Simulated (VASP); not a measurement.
Given:

```xyz
2
Lattice="0.0000 2.0180 2.0180 2.0180 0.0000 2.0180 2.0180 2.0180 0.0000" Properties=species:S:1:pos:R:3 pbc="T T T"
V      0.0000     0.0000     0.0000
N      2.0180     2.0180     2.0180
```

Level of theory: PBE GGA, VASP's PBE PAW potentials (set 64) (plane waves; VASP). Run with 520 eV cut-off, 15×15×15 Γ-centred mesh, first-order Methfessel-Paxton smearing of 0.10 eV, potentials V_sv N.

Give the stress tensor in GPa (positive for a compressed cell).

```
22.16   0.00   0.00
 0.00  22.16   0.00
 0.00   0.00  22.16
```
The pressure is its mean diagonal, 22.16 GPa.

The compound is VN in the rock salt structure, which distorts at low temperature. This cell is one point of a volume scan, at 0.94 of the reference volume. The run is not spin-polarised, so no magnetic state was tried. VASP warned that the highest band is occupied, so more bands are needed.
